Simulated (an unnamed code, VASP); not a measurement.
## Ru16Cl (Ru(0001)) in two plane-wave programs

One calculation is typed for both programs; each brings its own data sets and cutoff. How far apart do they land? The structure shown is the end of the VASP relaxation below.

Main program and level: unnamed code; plane waves, with VASP 6.6.1 beside it; single point at PBE.

### Step 1. Set-up

The cell holds 17 atoms: 16 Ru and 1 Cl. Its edges and angles: a = 5.433 Å, b = 5.433 Å, c = 21.412 Å, α = 90.0°, β = 90.0°, γ = 60.0°. It derives from Ru. As first built, before any earlier steps moved the atoms (in the runner's words): 1 Cl over fcc sites of a 2 x 2 cell of Ru(0001). Vacuum lies along c.

### Step 2. VASP: relaxation, PBE

This run makes the geometry at which the two programs are then compared.

Lines of VASP's logs that name or quote its potential files are left out.

INCAR

```
SYSTEM = Ru16Cl
PREC = Normal
ENCUT = 320
EDIFF = 1E-05
NELM = 120
ISMEAR = 1
SIGMA = 0.15
LREAL = Auto
ALGO = Fast
GGA = PE
NBANDS = 84
LASPH = .TRUE.
LORBIT = 11
LWAVE = .FALSE.
LCHARG = .FALSE.
KPAR = 4
NCORE = 2
IBRION = 2
NSW = 45
ISIF = 2
EDIFFG = -0.03
POTIM = 0.4
MAXMIX = 40
IDIPOL = 3
LDIPOL = .TRUE.
DIPOL = 0.5 0.5 0.512
```

POSCAR

```
Ru16Cl
1.0
    5.4331715854      0.0000000000      0.0000000000
    2.7165857927      4.7052646161      0.0000000000
    0.0000000000      0.0000000000     21.4117631522
Ru Cl
16 1
Selective dynamics
Direct
    0.8333333300      0.3333333300      0.3502747500  F F F
    0.3333333300      0.3333333300      0.3502747500  F F F
    0.8333333300      0.8333333300      0.3502747500  F F F
    0.3333333300      0.8333333300      0.3502747500  F F F
    0.0000000000      0.0000000000      0.4500915800  F F F
    0.5000000000      0.0000000000      0.4500915800  F F F
    0.0000000000      0.5000000000      0.4500915800  F F F
    0.5000000000      0.5000000000      0.4500915800  F F F
    0.8333333300      0.3333333300      0.5497010700  T T T
    0.3333333300      0.3333333300      0.5497010700  T T T
    0.8333333300      0.8333333300      0.5497010700  T T T
    0.3333333300      0.8333333300      0.5497010700  T T T
    0.0000000000      0.0000000000      0.6462621000  T T T
    0.5000000000      0.0000000000      0.6462621000  T T T
    0.0000000000      0.5000000000      0.6462621000  T T T
    0.5000000000      0.5000000000      0.6462621000  T T T
    0.1666666700      0.1666666700      0.7233225400  T T T
```

KPOINTS

```
Automatic mesh
0
Gamma
6 6 1
0 0 0
```

PAW data sets: Ru and Cl (PBE family, release 64).

Launch:

```console
$ mpirun -np 8 vasp_std
```

Numbers of over 12 decimals in the logs are rounded to 6 here.

Output:

```text
[banner, memory and clock lines left out]
running    8 mpi-ranks, on    1 nodes
 distrk:  each k-point on    2 cores,    4 groups
 distr:  one band on    2 cores,    1 groups

 POSCAR found type information on POSCAR RuCl
 POSCAR found :  2 types and      17 ions
 LDA part: xc-table for (Slater+PW92), standard interpolation
 POSCAR, INCAR and KPOINTS ok, starting setup
 FFT: planning ... GRIDC
 FFT: planning ... GRID_SOFT
 FFT: planning ... GRID
 WAVECAR not read
 entering main loop
       N       E                     dE             d eps       ncg     rms          rms(c)
DAV:   1     0.672259985893E+03    0.67226E+03   -0.46198E+04  1184   0.942E+02
DAV:   2    -0.891094459242E+02   -0.76137E+03   -0.71716E+03  1308   0.249E+02
DAV:   3    -0.150978427949E+03   -0.61869E+02   -0.58854E+02  1816   0.618E+01
DAV:   4    -0.154047747294E+03   -0.30693E+01   -0.29827E+01  1576   0.134E+01
DAV:   5    -0.154187340130E+03   -0.13959E+00   -0.13785E+00  1864   0.275E+00    0.465E+01
RMM:   6    -0.147413918291E+03    0.67734E+01   -0.29244E+01  1197   0.182E+01    0.209E+01
RMM:   7    -0.232402819674E+03   -0.84989E+02   -0.11082E+02  1531   0.245E+01    0.612E+01
RMM:   8    -0.200712572682E+03    0.31690E+02   -0.81277E+01  1437   0.193E+01    0.531E+01
RMM:   9    -0.143070221989E+03    0.57642E+02   -0.19348E+01  1207   0.114E+01    0.680E+00
RMM:  10    -0.143495074980E+03   -0.42485E+00   -0.10244E+01  1433   0.676E+00    0.545E+00
RMM:  11    -0.143322872686E+03    0.17220E+00   -0.20421E+00  1304   0.371E+00    0.360E+00
RMM:  12    -0.143298074282E+03    0.24798E-01   -0.66697E-01  1434   0.184E+00    0.287E+00
RMM:  13    -0.143247519708E+03    0.50555E-01   -0.23854E-01  1232   0.138E+00    0.175E+00
RMM:  14    -0.143239783995E+03    0.77357E-02   -0.97124E-02  1404   0.730E-01    0.113E+00
[...]
RMM:  23    -0.143231561443E+03   -0.79765E-04   -0.45296E-05   887   0.145E-02    0.190E-02
RMM:  24    -0.143231675418E+03   -0.11397E-03   -0.36412E-05   834   0.142E-02    0.765E-03
RMM:  25    -0.143231776982E+03   -0.10156E-03   -0.13601E-05   721   0.822E-03    0.678E-03
RMM:  26    -0.143231865585E+03   -0.88603E-04   -0.84157E-06   703   0.595E-03    0.728E-03
RMM:  27    -0.143231936651E+03   -0.71066E-04   -0.38836E-06   669   0.481E-03    0.309E-03
RMM:  28    -0.143231968664E+03   -0.32013E-04   -0.18772E-06   482   0.341E-03    0.168E-03
RMM:  29    -0.143231984339E+03   -0.15675E-04   -0.15031E-06   533   0.321E-03    0.876E-04
RMM:  30    -0.143231986150E+03   -0.18116E-05   -0.43131E-07   303   0.215E-03
   1 F= -.14323199E+03 E0= -.14322864E+03  d E =-.143232E+03
[... from here on, the cycles between the ionic steps are left out ...]
   2 F= -.14354109E+03 E0= -.14353751E+03  d E =-.309106E+00
   5 F= -.14361622E+03 E0= -.14361263E+03  d E =-.391331E-01
   6 F= -.14362525E+03 E0= -.14362119E+03  d E =-.481637E-01
   7 F= -.14363950E+03 E0= -.14363457E+03  d E =-.142482E-01
   8 F= -.14364314E+03 E0= -.14363753E+03  d E =-.178970E-01
   9 F= -.14364314E+03 E0= -.14363758E+03  d E =-.178977E-01
  10 F= -.14364561E+03 E0= -.14364034E+03  d E =-.246591E-02
  11 F= -.14364685E+03 E0= -.14364191E+03  d E =-.370177E-02
  12 F= -.14364777E+03 E0= -.14364265E+03  d E =-.928248E-03
  13 F= -.14364780E+03 E0= -.14364265E+03  d E =-.950442E-03
 curvature:  -1.45 expect dE=-0.381E-03 dE for cont linesearch -0.121E-05
 trial: gam= 0.40612 g(F)=  0.263E-03 g(S)=  0.000E+00 ort =-0.317E-04 (trialstep = 0.191E+01)
 search vector abs. value=  0.435E-03
 bond charge predicted
       N       E                     dE             d eps       ncg     rms          rms(c)
DAV:   1    -0.143647922376E+03   -0.12695E-03   -0.18835E-01  1184   0.117E+00    0.798E-02
RMM:   2    -0.143648034169E+03   -0.11179E-03   -0.25859E-03  1182   0.200E-01    0.892E-02
RMM:   3    -0.143648115827E+03   -0.81658E-04   -0.73090E-04  1440   0.888E-02    0.121E-01
RMM:   4    -0.143648064774E+03    0.51053E-04   -0.10687E-04  1208   0.315E-02    0.127E-01
RMM:   5    -0.143648038288E+03    0.26486E-04   -0.63411E-05  1005   0.213E-02    0.112E-01
RMM:   6    -0.143648056298E+03   -0.18010E-04   -0.31656E-05   793   0.138E-02    0.923E-02
RMM:   7    -0.143648059447E+03   -0.31495E-05   -0.13208E-05   694   0.961E-03
  14 F= -.14364806E+03 E0= -.14364279E+03  d E =-.262329E-03
 trial-energy change:   -0.000262  1 .order   -0.000292   -0.000477   -0.000107
 step:   2.4592(harm=  2.4592)  dis= 0.00674  next Energy=  -143.648104 (dE=-0.307E-03)
 reached required accuracy - stopping structural energy minimisation
```

Parts of OUTCAR (step 2):

```text
ion  position               nearest neighbor table
   1  0.833  0.333  0.350-   8 2.65   5 2.65   7 2.65   2 2.72   2 2.72   3 2.72   4 2.72   3 2.72
                             4 2.72
   2  0.333  0.333  0.350-   7 2.65   6 2.65   8 2.65   1 2.72   1 2.72   3 2.72   4 2.72   4 2.72
                             3 2.72
   3  0.833  0.833  0.350-   6 2.65   7 2.65   5 2.65   4 2.72   4 2.72   1 2.72   2 2.72   2 2.72
                             1 2.72
   4  0.333  0.833  0.350-   5 2.65   8 2.65   6 2.65   3 2.72   3 2.72   1 2.72   2 2.72   1 2.72
                             2 2.72
   5  0.000  0.000  0.450-  12 2.65   9 2.65  11 2.65   4 2.65   1 2.65   3 2.65   6 2.72   6 2.72
                             7 2.72   8 2.72   7 2.72   8 2.72
   6  0.500  0.000  0.450-  11 2.65  10 2.65  12 2.65   3 2.65   2 2.65   4 2.65   5 2.72   5 2.72
                             7 2.72   8 2.72   8 2.72   7 2.72
   7  0.000  0.500  0.450-  10 2.65  11 2.65   9 2.65   2 2.65   3 2.65   1 2.65   8 2.72   8 2.72
                             5 2.72   6 2.72   6 2.72   5 2.72
   8  0.500  0.500  0.450-   9 2.65  12 2.65  10 2.65   1 2.65   4 2.65   2 2.65   7 2.72   7 2.72
                             5 2.72   6 2.72   5 2.72   6 2.72
   9  0.833  0.333  0.550-  16 2.60  13 2.60  15 2.60   8 2.65   5 2.65   7 2.65  10 2.72  10 2.72
                            11 2.72  12 2.72  11 2.72  12 2.72
  10  0.333  0.333  0.550-  15 2.60  14 2.60  16 2.60   7 2.65   6 2.65   8 2.65   9 2.72   9 2.72
                            11 2.72  12 2.72  12 2.72  11 2.72
  11  0.833  0.833  0.550-  14 2.60  15 2.60  13 2.60   6 2.65   7 2.65   5 2.65  12 2.72  12 2.72
                             9 2.72  10 2.72  10 2.72   9 2.72
  12  0.333  0.833  0.550-  13 2.60  16 2.60  14 2.60   5 2.65   8 2.65   6 2.65  11 2.72  11 2.72
                             9 2.72  10 2.72   9 2.72  10 2.72
  13  0.000  0.000  0.646-  17 2.28  12 2.60   9 2.60  11 2.60  14 2.72  14 2.72  15 2.72  16 2.72
                            15 2.72  16 2.72
  14  0.500  0.000  0.646-  17 2.28  11 2.60  10 2.60  12 2.60  13 2.72  13 2.72  15 2.72  16 2.72
                            16 2.72  15 2.72
  15  0.000  0.500  0.646-  17 2.28  10 2.60  11 2.60   9 2.60  16 2.72  16 2.72  13 2.72  14 2.72
                            14 2.72  13 2.72
  16  0.500  0.500  0.646-   9 2.60  12 2.60  10 2.60  15 2.72  15 2.72  13 2.72  14 2.72  13 2.72
                            14 2.72
  17  0.167  0.167  0.723-  14 2.28  15 2.28  13 2.28

  LATTYP: Found a hexagonal cell.
 ALAT       =     5.4331715854
 C/A-ratio  =     3.9409326239

 Subroutine GETGRP returns: Found  6 space group operations
 (whereof  2 operations were pure point group operations)

The static configuration has the point symmetry C_1h.
 The point group associated with its full space group is C_3v.

 Found      7 irreducible k-points:

   k-points           NKPTS =      7   k-points in BZ     NKDIM =      7   number of bands    NBANDS=     84

   dimension x,y,z NGX =    24 NGY =   24 NGZ =   96
   dimension x,y,z NGXF=    48 NGYF=   48 NGZF=  192

   ENCUT  =  320.0 eV  23.52 Ry    4.85 a.u.   7.92  7.92 31.23*2*pi/ulx,y,z

   NELECT =     135.0000    total number of electrons

 k-points in reciprocal lattice and weights: Automatic mesh
   0.00000000  0.00000000  0.00000000       0.028
   0.16666667  0.00000000  0.00000000       0.167
   0.33333333  0.00000000  0.00000000       0.167
   0.50000000 -0.00000000  0.00000000       0.083
   0.33333333  0.16666667  0.00000000       0.167
   0.50000000  0.16666667  0.00000000       0.333
  -0.33333333  0.33333333  0.00000000       0.056

 dipolmoment           0.000000      0.000000     -0.031191 electrons x Angstroem

 average (electrostatic) potential at core
       1 -65.7917       2 -65.7917       3 -65.7934       4 -65.7917       5 -66.3004
       6 -66.3004       7 -66.3004       8 -66.2928       9 -66.3827      10 -66.3827
      11 -66.2429      12 -66.3827      13 -66.0405      14 -66.0405      15 -66.0405
      16 -65.8423      17 -94.6571

 E-fermi :   2.4475

 k-point     1 :       0.0000    0.0000    0.0000
  band No.  band energies     occupation
    ...
     53       1.4670      2.00000
     54       1.4670      2.00000
     55       1.5412      2.00000
     56       1.5412      2.00000
     57       1.5790      2.00000
     58       2.5099      0.35934
     59       2.5099      0.35934
     60       2.5169      0.30227
     61       2.5693      0.01407
     62       2.5693      0.01407
    ...

 k-point     2 :       0.1667    0.0000    0.0000
  band No.  band energies     occupation
    ...
     60       2.2235      2.05590
     61       2.3057      2.03697
     62       2.4383      1.10366
     63       2.4714      0.73469
     64       2.4884      0.55713
     65       2.5161      0.30911
     66       2.6506     -0.06663
     67       2.9267     -0.00006
     68       2.9718     -0.00001
     69       3.1651     -0.00000
    ...

 k-point     3 :       0.3333    0.0000    0.0000
  band No.  band energies     occupation
    ...
     64       2.0339      2.00068
     65       2.0807      2.00294
     66       2.1094      2.00646
     67       2.1725      2.02633
     68       2.4047      1.46184
     69       2.5878     -0.03410
     70       2.6624     -0.06106
     71       2.8166     -0.00276
     72       2.8424     -0.00126
     73       2.8447     -0.00117
    ...

  Total      -11.6658650    -11.6658650     -5.8067628      0.0000000      0.0000000      0.0000000
  in kB      -34.1458260    -34.1458260    -16.9963146      0.0000000      0.0000000      0.0000000
  external PRESSURE =     -28.4293222 kB  Pullay stress =       0.0000000 kB

  energy-cutoff  :      320.00
  volume of cell :      547.38
      direct lattice vectors                 reciprocal lattice vectors
     5.433171585  0.000000000  0.000000000     0.184054559 -0.106263949  0.000000000
     2.716585793  4.705264616  0.000000000     0.000000000  0.212527898  0.000000000
     0.000000000  0.000000000 21.411763152     0.000000000  0.000000000  0.046703300

 POSITION                                       TOTAL-FORCE (eV/Angst)
 -----------------------------------------------------------------------------------
      5.43317      1.56842      7.50000         0.021323     -0.012311      0.607944
      2.71659      1.56842      7.50000        -0.021323     -0.012311      0.607944
      6.79146      3.92105      7.50000         0.000000      0.000000      0.632797
      4.07488      3.92105      7.50000         0.000000      0.024622      0.607944
      0.00000      0.00000      9.63725        -0.070448     -0.040673     -0.668497
      2.71659      0.00000      9.63725         0.070448     -0.040673     -0.668497
      1.35829      2.35263      9.63725        -0.000000      0.081346     -0.668497
      4.07488      2.35263      9.63725        -0.000000      0.000000     -0.473705
      5.42984      1.57035     11.76862         0.002015     -0.001163     -0.016731
      2.71992      1.57035     11.76862        -0.002015     -0.001163     -0.016731
      6.79146      3.92105     11.79142         0.000000      0.000000      0.019482
      4.07488      3.91721     11.76862        -0.000000      0.002327     -0.016731
      0.01584      0.00915     13.83602        -0.000580     -0.000335      0.001687
      2.70074      0.00915     13.83602         0.000580     -0.000335      0.001687
      1.35829      2.33434     13.83602         0.000000      0.000670      0.001687
      4.07488      2.35263     13.81734        -0.000000      0.000000      0.020047
      1.35829      0.78421     15.78208         0.000000      0.000000      0.028171
 -----------------------------------------------------------------------------------
    total drift:                                0.000032      0.000019      0.007080

  FREE ENERGIE OF THE ION-ELECTRON SYSTEM (eV)
  ---------------------------------------------------
  free  energy   TOTEN  =      -143.6480594474 eV

  energy  without entropy=     -143.6322462394  energy(sigma->0) =     -143.64278838

 reached required accuracy - stopping structural energy minimisation

 vacuum level on the upper side and lower side of the slab         7.046         7.287

 total charge
# of ion       s       p       d       tot
------------------------------------------
    1        0.594   0.579   6.515   7.687
    2        0.594   0.579   6.515   7.687
    3        0.591   0.580   6.515   7.687
    4        0.594   0.579   6.515   7.687
    5        0.629   0.807   6.561   7.997
    6        0.629   0.807   6.561   7.997
    7        0.629   0.807   6.561   7.997
    8        0.630   0.811   6.566   8.007
    9        0.642   0.845   6.591   8.078
   10        0.642   0.845   6.591   8.078
   11        0.643   0.844   6.608   8.095
   12        0.642   0.845   6.591   8.078
   13        0.590   0.675   6.592   7.858
   14        0.590   0.675   6.592   7.858
   15        0.590   0.675   6.592   7.858
   16        0.605   0.588   6.602   7.796
   17        1.603   3.440   0.000   5.043
--------------------------------------------------
tot         11.438  14.982 105.069 131.489

[... 3 further parts left out ...]
```

This run has no spin polarisation, so a moment on Ru, if there is one, isn't seen. Its electron count is odd, so without a moment it is a metal by construction.

(Part 1 of 2 ends here.)

[Lines on the potential files, build, host, timing and source positions are cut from VASP's logs without a mark.]

[Logs are printed without paths, hosts, clocks, repeated set-up lines and the standing remarks that a program may print on its own settings, such as how far it seeks lower states.]

[Hosts, paths, dates, database ids (printed as entryN), source tags and the programs' standing remarks are cut or masked in the printed files.]
